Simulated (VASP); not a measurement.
Here is the system:

```xyz
2
Lattice="1.6144 -2.7963 0.0000 1.6144 2.7963 0.0000 0.0000 0.0000 5.1733" Properties=species:S:1:pos:R:3 pbc="T T T"
Zr     1.6144     0.9321     1.2433
Zr     1.6144    -0.9321     3.8800
```

Level of theory: PBE GGA, VASP's PBE PAW potentials (set 64) (plane waves; VASP 6.6.1). Settings: 480 eV cut-off, 12×12×8 Γ-centred mesh, first-order Methfessel-Paxton smearing of 0.10 eV, potentials Zr_sv.

**Question.** Estimate the energy per atom (σ→0), largest force, band gap (on the k-mesh) with the smallest direct gap where there is one.

**Answer.** 
```json
{
 "band gap (on the k-mesh)": "none (metal, semimetal or under 0.01 eV)",
 "energy per atom (σ→0)": "-8.517 eV/atom",
 "largest_force": "0.177 eV/Å"
}
```

The compound is Zr in the hcp structure. This cell was strained or had an atom moved on purpose.
